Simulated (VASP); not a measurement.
A VASP calculation is set up with these files.

### POSCAR
```
Ir
1
    0.0000000000     1.9584000000     1.9584000000
    1.9584000000     0.0000000000     1.9584000000
    1.9584000000     1.9584000000     0.0000000000
Ir
1
Direct
  0.0000000000   0.0000000000   0.0000000000
```

**KPOINTS**
```
Automatic mesh
0
Monkhorst-Pack
12 11 6
0 0 0
```

INCAR:
```
SYSTEM = Ir
PREC = Accurate
ENCUT = 400
EDIFF = 1E-6
NELM = 100
ALGO = Normal
LREAL = .FALSE.
LASPH = .TRUE.
ISMEAR = 1
SIGMA = 0.1
GGA = PE
LMAXMIX = 6
LWAVE = .FALSE.
LCHARG = .FALSE.
ISIF = 2
```

POTCAR, in this order: Ir (PBE.64 set). Program: vasp_std.

The resulting files:

File standard output:
```
 POSCAR found type information on POSCAR Ir
 POSCAR found :  1 types and       1 ions
 Reading from existing POTCAR
 Reading from existing POTCAR
 LDA part: xc-table for (Slater+PW92), standard interpolation

 -----------------------------------------------------------------------------
|                                                                             |
|           W    W    AA    RRRRR   N    N  II  N    N   GGGG   !!!           |
|           W    W   A  A   R    R  NN   N  II  NN   N  G    G  !!!           |
|           W    W  A    A  R    R  N N  N  II  N N  N  G       !!!           |
|           W WW W  AAAAAA  RRRRR   N  N N  II  N  N N  G  GGG   !            |
|           WW  WW  A    A  R   R   N   NN  II  N   NN  G    G                |
|           W    W  A    A  R    R  N    N  II  N    N   GGGG   !!!           |
|                                                                             |
|     Your reciprocal lattice and k-lattice belong to different lattice       |
|     classes:                                                                |
|                                                                             |
|        The reciprocal lattice is body-centered cubic,                       |
|        whereas your k-lattice is triclinic.                                 |
|                                                                             |
|     Results are often still useful ...                                      |
|                                                                             |
 -----------------------------------------------------------------------------

 POSCAR, INCAR and KPOINTS ok, starting setup
 WAVECAR not read
 entering main loop
       N       E                     dE             d eps       ncg     rms          rms(c)
DAV:   1     0.309698964804E+02    0.30970E+02   -0.38438E+03  7048   0.810E+02
DAV:   2    -0.889169307285E+01   -0.39862E+02   -0.37734E+02  6368   0.178E+02
DAV:   3    -0.941108182451E+01   -0.51939E+00   -0.51826E+00  9304   0.272E+01
DAV:   4    -0.941396741841E+01   -0.28856E-02   -0.28854E-02  8048   0.148E+00
DAV:   5    -0.941398323328E+01   -0.15815E-04   -0.15815E-04  9640   0.719E-02    0.129E+01
DAV:   6    -0.891474018155E+01    0.49924E+00   -0.11609E+00  7624   0.146E+01    0.513E+00
DAV:   7    -0.883566260846E+01    0.79078E-01   -0.31191E-01  8648   0.703E+00    0.161E+00
DAV:   8    -0.883115419091E+01    0.45084E-02   -0.18519E-03  6864   0.662E-01    0.781E-01
DAV:   9    -0.882969312914E+01    0.14611E-02   -0.10573E-03  8392   0.521E-01    0.123E-02
DAV:  10    -0.882969989528E+01   -0.67661E-05   -0.45354E-06  8608   0.221E-02    0.761E-03
DAV:  11    -0.882970046388E+01   -0.56861E-06   -0.27962E-07  5872   0.592E-03
   1 F= -.88297005E+01 E0= -.88295911E+01  d E =-.328068E-03
```

**OUTCAR**
```
------------------------ aborting loop because EDIFF is reached ----------------------------------------
  FORCE on cell =-STRESS in cart. coord.  units (eV):
  Direction    XX          YY          ZZ          XY          YZ          ZX
  --------------------------------------------------------------------------------------
  Total       -1.0140720     -1.0140720     -1.0140720     -0.0000000      0.0000000     -0.0000000
  in kB     -108.1546470   -108.1546470   -108.1546470     -0.0000000      0.0000000     -0.0000000
  external PRESSURE =    -108.1546470 kB  Pullay stress =       0.0000000 kB
  volume of cell :       15.02
      direct lattice vectors                 reciprocal lattice vectors
     0.000000000  1.958400000  1.958400000    -0.255310458  0.255310458  0.255310458
     1.958400000  0.000000000  1.958400000     0.255310458 -0.255310458  0.255310458
     1.958400000  1.958400000  0.000000000     0.255310458  0.255310458 -0.255310458
 POSITION                                       TOTAL-FORCE (eV/Angst)
 -----------------------------------------------------------------------------------
      0.00000      0.00000      0.00000         0.000000      0.000000     -0.000000
 -----------------------------------------------------------------------------------
    total drift:                                0.000000     -0.000000     -0.000000
  FREE ENERGIE OF THE ION-ELECTRON SYSTEM (eV)
  ---------------------------------------------------
  free  energy   TOTEN  =        -8.8297004639 eV

  energy  without entropy=       -8.8293723956  energy(sigma->0) =       -8.82959111
```
(Selected blocks of OUTCAR.)

Q: From input and log, find the fault in this run and mend it.

A: The cause: the mesh has unequal divisions along equivalent axes and breaks the lattice's symmetry. The run ends without an error. Against the sound run, the energy per atom (σ→0) rises by 0.019 eV/atom; the pressure rises by 0.46 GPa. To mend it, correct KPOINTS.
File KPOINTS:
```
Automatic mesh
0
Gamma
12 12 12
0 0 0
```
The mended run (PBE GGA, plane waves, VASP's PBE PAW potentials (set 64)) converges, and its OSZICAR ends with
```
   1 F= -.88480181E+01 E0= -.88482969E+01  d E =0.836429E-03
```

The compound is Ir in the fcc structure. The cell was not relaxed at this level.
